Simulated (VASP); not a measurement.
These are PBEsol GGA, VASP's PBE PAW potentials (set 64) (plane waves; VASP 6.6.1) values and carry that method's errors. For the alloy's cell: Run with 400 eV cut-off, 9×9×18 Γ-centred mesh, tetrahedra with Blöchl corrections, potentials Ir Au.

```
end member  E (eV/atom)  V (Å³/atom)  gap (eV)
----------  -----------  -----------  --------
Au (fcc)        -3.9238        16.99      0.00
Ir (fcc)        -9.8195        14.08      0.00
```

An ordered cell with a fraction 0.75 of the second end member relaxes to

Space group Cmmm (No. 65); a = 5.514 Å, b = 7.758 Å, c = 2.754 Å, α = β = γ = 90.00°

| atom | site | symmetry | x | y | z |
|---|---|---|---|---|---|
| Ir | 2a | mmm | 0.0000 | 0.0000 | 0.0000 |
| Ir | 4f | ..2/m | 0.2500 | 0.2500 | 0.5000 |
| Au | 2b | mmm | 0.0000 | 0.5000 | 0.0000 |
(The calculation used a cell of 4 atoms; values per cell refer to that cell.)

Unless said otherwise, spin-orbit coupling is left out, though it shifts the bands of the heavy elements here.

Question: Estimate the mixing energy, the deviation from a linear volume and the gap.

Answer: Its energy is -8.0080 eV/atom, so the mixing energy is 338 meV/atom. The volume of 14.73 Å³/atom lies -0.6 % from the linear mean. The cell is without a gap at this level.
